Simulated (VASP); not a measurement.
OSZICAR of a VASP run on Te (a trial cell in the graphite structure):

OSZICAR:
```
       N       E                     dE             d eps       ncg     rms          rms(c)
DAV:   1     0.122418607997E+03    0.12242E+03   -0.70734E+03   320   0.907E+02
DAV:   2     0.427057553592E+00   -0.12199E+03   -0.12104E+03   472   0.154E+02
DAV:   3    -0.989334178606E+01   -0.10320E+02   -0.10271E+02   424   0.528E+01
DAV:   4    -0.101853376776E+02   -0.29200E+00   -0.28827E+00   472   0.998E+00
DAV:   5    -0.101888986444E+02   -0.35610E-02   -0.35578E-02   432   0.121E+00    0.166E+01
DAV:   6    -0.100153712411E+02    0.17353E+00   -0.55810E-01   352   0.184E+00    0.113E+01
DAV:   7    -0.100133578936E+02    0.20133E-02   -0.23844E-02   264   0.970E-01
   1 F= -.10013358E+02 E0= -.10005439E+02  d E =-.158377E-01
```

Q: Which electronic solver shows in the log?

A: It is blocked Davidson (ALGO = Normal, or the opening steps of other solvers). The INCAR had ALGO = Normal.

Q: Can the final energy be trusted as converged?

A: Only roughly. The run met its stopping criterion well within NELM = 100, but that criterion was a very loose EDIFF = 1E-2 eV (PBE GGA, plane waves, VASP's PBE PAW potentials (set 64)). The last density residual printed, rms(c) = 0.113E+01, is still large, so the density is not yet self-consistent and a precise energy needs a much tighter EDIFF.

The cell is a generated, hypothetical structure: a periodic stack of widely spaced flat honeycomb Te layers, two per cell (c = 13.02 Å).
